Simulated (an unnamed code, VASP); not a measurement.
# SiTe2: VASP beside the unnamed code, part 2 of 2

Wanted: the spread between two codes on one cell, functional and k mesh. The cell is taken from a series of runs on this material, whose earlier steps may have relaxed, scaled, displaced or heated it; both programs get it as it stands.

VASP 6.6.1 and the unnamed code.

So far: Starting point; the unnamed code: zone-centre phonons, PBE.

### 3. VASP: zone-centre phonons, PBE

Level of this step: PBE; plane waves and PAW (Si, Te) (VASP).

The same cell, functional, mesh and smearing now go to VASP, with its own data sets.

Lines of VASP's logs that name or quote its potential files are left out.

Input file INCAR:

```
SYSTEM = SiTe2
PREC = Accurate
ENCUT = 500
EDIFF = 1E-08
NELM = 120
ISMEAR = 1
SIGMA = 0.2
LREAL = .FALSE.
ALGO = Normal
GGA = PE
NBANDS = 14
LORBIT = 11
LWAVE = .FALSE.
LCHARG = .FALSE.
ISIF = 2
IBRION = 8
LASPH = .TRUE.
GGA_COMPAT = .FALSE.
NELMDL = -8
KPAR = 2
```

Input file POSCAR:

```
SiTe2
1.0
    3.5780412400      0.0000000000      0.0000000000
   -1.7890206200      3.0367011174      0.0000000000
    0.0000000000      0.0000000000     31.0000000000
Si Te
1 2
Direct
    0.3297706200      0.6595412401      0.3225806452
    0.6684480233      0.3368960467      0.3844943737
    0.6684480233      0.3368960467      0.2606669167
```

Input file KPOINTS:

```
Automatic mesh
0
Gamma
15 15 1
0 0 0
```

The projector-augmented-wave data sets are Si and Te (PBE family, release 64).

The run is started by

```console
> mpirun -np 2 vasp_std
```

Numbers of over 12 decimals in the logs are rounded to 6 here.

What it wrote:

```text
[banner, memory and clock lines left out]
running    2 mpi-ranks, on    1 nodes
 distrk:  each k-point on    1 cores,    2 groups
 distr:  one band on    1 cores,    1 groups

 POSCAR found type information on POSCAR SiTe
 POSCAR found :  2 types and       3 ions
 LDA part: xc-table for (Slater+PW92), standard interpolation
 POSCAR, INCAR and KPOINTS ok, starting setup
 FFT: planning ... GRIDC
 FFT: planning ... GRID_SOFT
 FFT: planning ... GRID
 WAVECAR not read
 entering main loop
       N       E                     dE             d eps       ncg     rms          rms(c)
DAV:   1     0.102890798998E+03    0.10289E+03   -0.43475E+03  1792   0.741E+02
DAV:   2    -0.102841267495E+01   -0.10392E+03   -0.95410E+02  2948   0.124E+02
DAV:   3    -0.106488455020E+02   -0.96204E+01   -0.94498E+01  2454   0.469E+01
DAV:   4    -0.109122421816E+02   -0.26340E+00   -0.26281E+00  2426   0.965E+00
DAV:   5    -0.109212500889E+02   -0.90079E-02   -0.90072E-02  2856   0.188E+00
DAV:   6    -0.109213712658E+02   -0.12118E-03   -0.12118E-03  2552   0.173E-01
DAV:   7    -0.109213760051E+02   -0.47393E-05   -0.47394E-05  2888   0.326E-02
DAV:   8    -0.109213761363E+02   -0.13117E-06   -0.13113E-06  2616   0.387E-03    0.889E+00
DAV:   9    -0.108304415138E+02    0.90935E-01   -0.12617E-01  2248   0.258E+00    0.491E+00
DAV:  10    -0.108193628061E+02    0.11079E-01   -0.44933E-02  2478   0.120E+00    0.760E-01
DAV:  11    -0.108188381301E+02    0.52468E-03   -0.29805E-03  2534   0.344E-01    0.280E-01
DAV:  12    -0.108182651749E+02    0.57296E-03   -0.68358E-04  2384   0.147E-01    0.107E-01
DAV:  13    -0.108182266068E+02    0.38568E-04   -0.51693E-05  2576   0.486E-02    0.205E-02
DAV:  14    -0.108182059451E+02    0.20662E-04   -0.85445E-05  2368   0.398E-02    0.282E-02
[...]
DAV:  21    -0.108185513427E+02   -0.72841E-05   -0.22203E-07  2280   0.127E-03    0.302E-04
DAV:  22    -0.108185523941E+02   -0.10514E-05   -0.86223E-09  2240   0.332E-04    0.356E-04
DAV:  23    -0.108185552810E+02   -0.28869E-05   -0.71926E-08  2038   0.665E-04    0.362E-04
DAV:  24    -0.108185558138E+02   -0.53279E-06   -0.32676E-09  1736   0.179E-04    0.245E-04
DAV:  25    -0.108185561846E+02   -0.37081E-06   -0.29492E-09  1550   0.171E-04    0.110E-04
DAV:  26    -0.108185562269E+02   -0.42303E-07    0.36110E-10  1814   0.554E-05    0.701E-05
DAV:  27    -0.108185562724E+02   -0.45445E-07    0.36003E-10  1382   0.447E-05    0.443E-05
DAV:  28    -0.108185562796E+02   -0.72732E-08    0.53764E-10  1628   0.177E-05
   1 F= -.10818556E+02 E0= -.10818455E+02  d E =-.305192E-03
 Linear response reoptimize wavefunctions to high precision
DAV:   1    -0.108185562829E+02   -0.32717E-08    0.55239E-10  1394   0.108E-05
DAV:   2    -0.108185562830E+02   -0.35016E-10    0.56174E-10  1712   0.426E-06
 Linear response DOF=           6
 Linear response progress:
  Degree of freedom:   1/  6
       N       E                     dE             d eps       ncg     rms          rms(c)
RMM:   1    -0.160905488818E-01   -0.16091E-01    0.49232E-03  7271   0.724E-01
RMM:   2    -0.145547417536E-01    0.15358E-02   -0.97971E-04  5041   0.174E-01    0.642E-02
RMM:   3    -0.145480048518E-01    0.67369E-05   -0.41273E-05  5027   0.401E-02    0.366E-02
RMM:   4    -0.145625038089E-01   -0.14499E-04   -0.14211E-05  5159   0.235E-02    0.432E-03
RMM:   5    -0.145574650098E-01    0.50388E-05   -0.78304E-07  5420   0.601E-03    0.170E-03
RMM:   6    -0.145528934510E-01    0.45716E-05   -0.72659E-08  5493   0.149E-03    0.517E-04
RMM:   7    -0.145532537671E-01   -0.36032E-06   -0.10959E-08  5540   0.523E-04    0.126E-04
RMM:   8    -0.145538128186E-01   -0.55905E-06   -0.90099E-09  5640   0.174E-04    0.291E-05
RMM:   9    -0.145537095648E-01    0.10325E-06    0.19701E-09  5700   0.589E-05    0.117E-05
RMM:  10    -0.145536695270E-01    0.40038E-07    0.21966E-09  5821   0.174E-05    0.267E-06
RMM:  11    -0.145536746534E-01   -0.51264E-08   -0.20731E-09  5549   0.828E-06    0.556E-07
 first order change of Fermi-energy   0.58559E-04
 force on displaced ion       1 direction 1 :  -2.303   0.003   0.000
 Linear response progress:
  Degree of freedom:   2/  6
       N       E                     dE             d eps       ncg     rms          rms(c)
RMM:   1    -0.158361209303E-01   -0.15836E-01    0.24690E-03  4101   0.710E-01
RMM:   2    -0.142903746840E-01    0.15457E-02   -0.94156E-04  2853   0.170E-01    0.604E-02
RMM:   3    -0.142798541398E-01    0.10521E-04   -0.39941E-05  2859   0.393E-02    0.345E-02
RMM:   4    -0.142879242365E-01   -0.80701E-05   -0.14219E-05  2945   0.233E-02    0.405E-03
RMM:   5    -0.142809448957E-01    0.69793E-05   -0.80542E-07  3106   0.592E-03    0.160E-03
RMM:   6    -0.142764156712E-01    0.45292E-05   -0.63180E-08  3112   0.145E-03    0.525E-04
RMM:   7    -0.142766001311E-01   -0.18446E-06   -0.41123E-09  3110   0.502E-04    0.128E-04
RMM:   8    -0.142771613116E-01   -0.56118E-06    0.55667E-09  3141   0.174E-04    0.362E-05
RMM:   9    -0.142770979465E-01    0.63365E-07    0.14946E-08  3168   0.606E-05    0.139E-05
RMM:  10    -0.142770236079E-01    0.74339E-07    0.27292E-09  3233   0.274E-05    0.615E-06
RMM:  11    -0.142770495779E-01   -0.25970E-07   -0.26607E-09  3215   0.264E-05    0.395E-06
RMM:  12    -0.142770416037E-01    0.79741E-08   -0.33956E-10  3396   0.178E-05    0.213E-06
 first order change of Fermi-energy  -0.24988E-01
 force on displaced ion       1 direction 2 :   0.000  -2.159   0.000
 Linear response progress:
  Degree of freedom:   3/  6
       N       E                     dE             d eps       ncg     rms          rms(c)
RMM:   1    -0.353920994068E-01   -0.35392E-01    0.50406E-02  4557   0.949E-01
RMM:   2    -0.327079062020E-01    0.26842E-02   -0.22827E-03  2913   0.286E-01    0.164E-01
RMM:   3    -0.327533966247E-01   -0.45490E-04   -0.16789E-04  2923   0.755E-02    0.774E-02
RMM:   4    -0.328035109026E-01   -0.50114E-04   -0.30707E-05  3145   0.289E-02    0.232E-02
RMM:   5    -0.327960089555E-01    0.75019E-05   -0.11834E-05  3054   0.129E-02    0.105E-02
RMM:   6    -0.328036940505E-01   -0.76851E-05   -0.10947E-06  3125   0.693E-03    0.445E-03
RMM:   7    -0.328005736817E-01    0.31204E-05   -0.18474E-07  3211   0.212E-03    0.569E-04
RMM:   8    -0.328024450935E-01   -0.18714E-05   -0.64851E-08  3240   0.974E-04    0.268E-04
RMM:   9    -0.328028091906E-01   -0.36410E-06   -0.18620E-08  3305   0.452E-04    0.156E-04
RMM:  10    -0.328023492419E-01    0.45995E-06   -0.29934E-08  3158   0.418E-04    0.742E-05
RMM:  11    -0.328023961863E-01   -0.46944E-07   -0.32560E-08  3366   0.345E-04    0.515E-05
RMM:  12    -0.328023716816E-01    0.24505E-07   -0.46507E-08  3394   0.266E-04    0.294E-05
RMM:  13    -0.328023008964E-01    0.70785E-07    0.17480E-08  3516   0.120E-04    0.194E-05
RMM:  14    -0.328023226513E-01   -0.21755E-07   -0.62844E-09  3492   0.134E-04    0.956E-06
RMM:  15    -0.328023396199E-01   -0.16969E-07    0.11346E-08  3478   0.293E-05    0.665E-06
RMM:  16    -0.328023421817E-01   -0.25618E-08    0.11365E-08  3495   0.426E-05    0.296E-06
 first order change of Fermi-energy  -0.44067E-04
 force on displaced ion       1 direction 3 :   0.000   0.000  -2.698
 Linear response progress:
  Degree of freedom:   4/  6
       N       E                     dE             d eps       ncg     rms          rms(c)
RMM:   1    -0.375754407645E-01   -0.37575E-01    0.25649E-02  7457   0.967E-01
RMM:   2    -0.370396994896E-01    0.53574E-03   -0.15958E-03  5149   0.252E-01    0.438E-02
RMM:   3    -0.370467356889E-01   -0.70362E-05   -0.87598E-05  5111   0.568E-02    0.337E-02
RMM:   4    -0.370388641872E-01    0.78715E-05   -0.78307E-06  5392   0.179E-02    0.199E-02
RMM:   5    -0.370362352924E-01    0.26289E-05   -0.28134E-06  5261   0.111E-02    0.211E-03
RMM:   6    -0.370330962499E-01    0.31390E-05   -0.14771E-07  5687   0.273E-03    0.941E-04
RMM:   7    -0.370314122512E-01    0.16840E-05   -0.40813E-08  5548   0.722E-04    0.489E-04
RMM:   8    -0.370306921139E-01    0.72014E-06   -0.11596E-08  5545   0.318E-04    0.174E-04
RMM:   9    -0.370308333084E-01   -0.14119E-06    0.63794E-08  5800   0.109E-04    0.538E-05
RMM:  10    -0.370309472159E-01   -0.11391E-06    0.12706E-08  5858   0.399E-05    0.143E-05
RMM:  11    -0.370309649729E-01   -0.17757E-07    0.19206E-08  5810   0.155E-05    0.198E-06
RMM:  12    -0.370309682041E-01   -0.32313E-08    0.67369E-10  5842   0.533E-06    0.727E-07
 first order change of Fermi-energy  -0.66189E-04
 force on displaced ion       2 direction 1 :  -1.399  -0.005  -0.000
 Linear response progress:
  Degree of freedom:   5/  6
       N       E                     dE             d eps       ncg     rms          rms(c)
RMM:   1    -0.368913896015E-01   -0.36891E-01    0.23587E-02  4245   0.952E-01
RMM:   2    -0.363522900597E-01    0.53910E-03   -0.14916E-03  2922   0.245E-01    0.417E-02
RMM:   3    -0.363530686163E-01   -0.77856E-06   -0.79896E-05  2897   0.552E-02    0.317E-02
RMM:   4    -0.363401322653E-01    0.12936E-04   -0.62128E-06  3106   0.172E-02    0.193E-02
RMM:   5    -0.363276704688E-01    0.12462E-04   -0.23657E-06  2986   0.112E-02    0.188E-03
RMM:   6    -0.363235832564E-01    0.40872E-05    0.92614E-08  3212   0.273E-03    0.108E-03
RMM:   7    -0.363216754493E-01    0.19078E-05   -0.98907E-08  3129   0.825E-04    0.636E-04
RMM:   8    -0.363196119621E-01    0.20635E-05    0.10672E-08  3154   0.463E-04    0.136E-04
RMM:   9    -0.363198453672E-01   -0.23341E-06   -0.12791E-09  3268   0.119E-04    0.676E-05
RMM:  10    -0.363199685909E-01   -0.12322E-06   -0.61967E-10  3223   0.468E-05    0.166E-05
RMM:  11    -0.363199759865E-01   -0.73956E-08    0.55838E-09  3225   0.193E-05    0.355E-06
 first order change of Fermi-energy   0.11395E-01
 force on displaced ion       2 direction 2 :   0.000  -1.319   0.023
 Linear response progress:
  Degree of freedom:   6/  6
       N       E                     dE             d eps       ncg     rms          rms(c)
RMM:   1    -0.853621412068E-01   -0.85362E-01    0.57594E-02  4204   0.109E+00
RMM:   2    -0.843003603639E-01    0.10618E-02   -0.27469E-03  2909   0.313E-01    0.889E-02
RMM:   3    -0.842844041718E-01    0.15956E-04   -0.21370E-04  2999   0.836E-02    0.650E-02
RMM:   4    -0.842689990581E-01    0.15405E-04   -0.49691E-05  3125   0.339E-02    0.315E-02
RMM:   5    -0.842506826422E-01    0.18316E-04   -0.18421E-05  3157   0.190E-02    0.120E-02
RMM:   6    -0.842470332658E-01    0.36494E-05   -0.28733E-06  3062   0.700E-03    0.864E-03
RMM:   7    -0.842505354335E-01   -0.35022E-05   -0.41717E-07  3168   0.336E-03    0.116E-03
RMM:   8    -0.842508066984E-01   -0.27126E-06   -0.28881E-08  3169   0.955E-04    0.601E-04
RMM:   9    -0.842521845605E-01   -0.13779E-05   -0.35551E-08  3303   0.671E-04    0.345E-04
RMM:  10    -0.842527242442E-01   -0.53968E-06   -0.10339E-08  3359   0.256E-04    0.185E-04
RMM:  11    -0.842547916390E-01   -0.20674E-05   -0.74643E-08  3252   0.638E-04    0.169E-04
RMM:  12    -0.842548682656E-01   -0.76627E-07   -0.44650E-08  3412   0.129E-04    0.122E-04
RMM:  13    -0.842553067413E-01   -0.43848E-06   -0.15887E-08  3363   0.217E-04    0.403E-05
RMM:  14    -0.842554586839E-01   -0.15194E-06   -0.24443E-08  3550   0.133E-04    0.318E-05
RMM:  15    -0.842554351461E-01    0.23538E-07   -0.54716E-08  3499   0.125E-04    0.243E-05
RMM:  16    -0.842554637074E-01   -0.28561E-07   -0.53288E-08  3513   0.316E-05    0.126E-05
RMM:  17    -0.842555019785E-01   -0.38271E-07   -0.29192E-09  3477   0.373E-05    0.507E-06
RMM:  18    -0.842555105694E-01   -0.85909E-08    0.79637E-10  3246   0.117E-05    0.285E-06
 first order change of Fermi-energy   0.60273E+00
 force on displaced ion       2 direction 3 :  -0.000   0.020  -3.772
 Linear response finished
```

Hardware: 2 MPI ranks of AMD EPYC 9R45 (Zen 5), shared host.

From OUTCAR (step 3):

```text
ion  position               nearest neighbor table
   1  0.330  0.660  0.323-   3 2.80   3 2.80   2 2.80   2 2.80   3 2.81   2 2.81
   2  0.668  0.337  0.384-   1 2.80   1 2.80   1 2.81
   3  0.668  0.337  0.261-   1 2.80   1 2.80   1 2.81

  LATTYP: Found a base centered orthorhombic cell.
 ALAT       =     3.5780412400
 B/A-ratio  =     1.6974097914
 C/A-ratio  =     8.6639582723

 Subroutine GETGRP returns: Found  4 space group operations
 (whereof  2 operations were pure point group operations)

The static configuration has the point symmetry C_1h.
 The point group associated with its full space group is C_2v.

 Found     64 irreducible k-points:

   k-points           NKPTS =     64   k-points in BZ     NKDIM =     64   number of bands    NBANDS=     14

   dimension x,y,z NGX =    28 NGY =   28 NGZ =  240
   dimension x,y,z NGXF=    56 NGYF=   56 NGZF=  480

   ENCUT  =  500.0 eV  36.75 Ry    6.06 a.u.   6.52  6.43 56.52*2*pi/ulx,y,z

   NELECT =      16.0000    total number of electrons

 k-points in reciprocal lattice and weights: Automatic mesh
   0.00000000  0.00000000  0.00000000       0.004
   0.06666667  0.00000000  0.00000000       0.018
   0.13333333  0.00000000  0.00000000       0.018
   0.20000000  0.00000000  0.00000000       0.018
   0.26666667  0.00000000  0.00000000       0.018
   0.33333333  0.00000000  0.00000000       0.018
   0.40000000  0.00000000  0.00000000       0.018
   0.46666667  0.00000000  0.00000000       0.018
   0.00000000  0.06666667  0.00000000       0.009
[...]
0.00000000  0.46666667  0.00000000       0.009
   0.06666667  0.46666667  0.00000000       0.009

 average (electrostatic) potential at core
       1 -91.9172       2 -96.5604       3 -96.5604

  Total        0.5416476      0.4016055      0.0201924      0.0000000      0.0000000      0.0000000
  in kB        2.5764299      1.9102981      0.0960482      0.0000000      0.0000000      0.0000000
  external PRESSURE =       1.5275921 kB  Pullay stress =       0.0000000 kB

  energy-cutoff  :      500.00
  volume of cell :      336.83
      direct lattice vectors                 reciprocal lattice vectors
     3.578041240  0.000000000  0.000000000     0.279482525  0.164652358  0.000000000
    -1.789020620  3.036701117  0.000000000     0.000000000  0.329304716  0.000000000
     0.000000000  0.000000000 31.000000000     0.000000000  0.000000000  0.032258065

 POSITION                                       TOTAL-FORCE (eV/Angst)
 -----------------------------------------------------------------------------------
     -0.00000      2.00283     10.00000        -0.000000      0.000788      0.000000
      1.78902      1.02305     11.91933         0.000000     -0.000394      0.006510
      1.78902      1.02305      8.08067         0.000000     -0.000394     -0.006510
 -----------------------------------------------------------------------------------
    total drift:                                0.000000      0.000071      0.000002

 Eigenvectors and eigenvalues of the dynamical matrix
 ----------------------------------------------------

   1 f  =    5.105628 THz    32.079605 2PiTHz  170.305407 cm-1    21.115170 meV
             X         Y         Z           dx          dy          dz
     -0.000000  2.002830 10.000000    -0.000000   -0.000000   -0.949025
      1.789021  1.023053 11.919326     0.000000   -0.008875    0.222704
      1.789021  1.023053  8.080674     0.000000    0.008875    0.222704

   2 f  =    4.715761 THz    29.630000 2PiTHz  157.300854 cm-1    19.502812 meV
             X         Y         Z           dx          dy          dz
     -0.000000  2.002830 10.000000    -0.949218    0.000000   -0.000000
      1.789021  1.023053 11.919326     0.222470   -0.000000    0.000000
      1.789021  1.023053  8.080674     0.222470   -0.000000   -0.000000

   3 f  =    4.566346 THz    28.691198 2PiTHz  152.316907 cm-1    18.884881 meV
             X         Y         Z           dx          dy          dz
     -0.000000  2.002830 10.000000    -0.000000   -0.949217    0.000000
      1.789021  1.023053 11.919326     0.000000    0.222455    0.002777
      1.789021  1.023053  8.080674    -0.000000    0.222455   -0.002777

   4 f  =    3.444330 THz    21.641362 2PiTHz  114.890473 cm-1    14.244597 meV
             X         Y         Z           dx          dy          dz
     -0.000000  2.002830 10.000000     0.000000    0.003624    0.000000
      1.789021  1.023053 11.919326    -0.000000   -0.001094    0.707101
      1.789021  1.023053  8.080674     0.000000   -0.001094   -0.707101

   5 f  =    1.777261 THz    11.166857 2PiTHz   59.283030 cm-1     7.350156 meV
             X         Y         Z           dx          dy          dz
     -0.000000  2.002830 10.000000     0.000000   -0.000000   -0.000000
      1.789021  1.023053 11.919326     0.707107    0.000000   -0.000000
      1.789021  1.023053  8.080674    -0.707107   -0.000000   -0.000000

   6 f  =    1.728058 THz    10.857712 2PiTHz   57.641826 cm-1     7.146672 meV
             X         Y         Z           dx          dy          dz
     -0.000000  2.002830 10.000000    -0.000000    0.000000   -0.011905
      1.789021  1.023053 11.919326    -0.000000    0.707051    0.002810
      1.789021  1.023053  8.080674     0.000000   -0.707051    0.002810

   7 f/i=    0.000594 THz     0.003735 2PiTHz    0.019828 cm-1     0.002458 meV
             X         Y         Z           dx          dy          dz
     -0.000000  2.002830 10.000000     0.000000   -0.000000    0.314976
      1.789021  1.023053 11.919326     0.000000   -0.000016    0.671115
      1.789021  1.023053  8.080674     0.000000    0.000016    0.671115

   8 f/i=    0.001221 THz     0.007675 2PiTHz    0.040744 cm-1     0.005052 meV
             X         Y         Z           dx          dy          dz
     -0.000000  2.002830 10.000000     0.314620    0.000000   -0.000000
      1.789021  1.023053 11.919326     0.671198    0.000000   -0.000000
      1.789021  1.023053  8.080674     0.671198    0.000000   -0.000000

   9 f/i=    0.001702 THz     0.010697 2PiTHz    0.056788 cm-1     0.007041 meV
             X         Y         Z           dx          dy          dz
     -0.000000  2.002830 10.000000     0.000000   -0.314602   -0.000000
      1.789021  1.023053 11.919326     0.000000   -0.671202   -0.000233
      1.789021  1.023053  8.080674     0.000000   -0.671202    0.000233

 ELASTIC MODULI CONTR FROM IONIC RELAXATION (kBar)
 Direction    XX          YY          ZZ          XY          YZ          ZX
 --------------------------------------------------------------------------------
 XX         -36.4202    -12.5984    -74.1006     -0.0000      0.0000     -0.0000
 YY         -12.5984    -42.2585    -75.6749      0.0000     -0.0000      0.0000
 ZZ         -74.1006    -75.6749   -216.8385     -0.0000     -0.0000     -0.0000
 XY          -0.0000      0.0000     -0.0000    -22.7780     -0.0000     -0.0000
 YZ           0.0000     -0.0000     -0.0000     -0.0000     -4.3901     -0.0000
 ZX          -0.0000      0.0000     -0.0000     -0.0000     -0.0000    -86.1035
 --------------------------------------------------------------------------------
```

### 4. Side by side

Known differences besides the potentials themselves: the unnamed code cuts the interaction across the vacuum, VASP repeats the sheet without a dipole correction; the data sets hold 36 valence electrons in the unnamed code (on its PAW soft_1 files) and 16 in VASP; the cutoff is 420 eV in the unnamed code and 500 eV in VASP. Total energies have different zeros and are not compared.

The two programs side by side:

```csv
quantity,unnamed code,VASP,difference
optical mode 1 (cm⁻¹),57.4,57.6,-0.47 %
optical mode 2 (cm⁻¹),59.0,59.3,-0.39 %
optical mode 3 (cm⁻¹),114.8,114.9,-0.08 %
optical mode 4 (cm⁻¹),151.3,152.3,-0.68 %
optical mode 5 (cm⁻¹),156.6,157.3,-0.46 %
optical mode 6 (cm⁻¹),168.4,170.3,-1.12 %
```

Modes are paired by rising frequency, not by their patterns, so a pair may set unlike modes beside each other; they are those without the splitting of longitudinal modes. Where the cell holds vacuum, a pressure given here is an average over it and none of the material.

### 5. What came out

```json
{
 "r.m.s. difference of the optical zone-centre modes, each program's sorted by frequency (zone-centre phonons, PBE)": "0.95 cm⁻¹",
 "difference in optical mode 6 (zone-centre phonons, PBE)": "-1.1 %"
}
```

The r.m.s. difference of the optical zone-centre modes, each program's sorted by frequency is 0.95 cm⁻¹ (zone-centre phonons, PBE). The data sets hold unlike numbers of valence electrons (36 in the unnamed code and 16 in VASP), so part of the differences may come from the potentials. Among the rows given in per cent, the largest difference of the zone-centre phonons, PBE pair is in optical mode 6, -1.1 %. How closely two codes agree says nothing of how well the functional describes the real material.

[Lines on the potential files, build, host, timing and source positions are cut from VASP's logs without a mark.]

[Logs are printed without paths, hosts, clocks, repeated set-up lines and the standing remarks that a program may print on its own settings, such as how far it seeks lower states.]

[Hosts, paths, dates, database ids (printed as entryN), source tags and the programs' standing remarks are cut or masked in the printed files.]

[VASP runs that did not converge can be left out without a line of their own.]
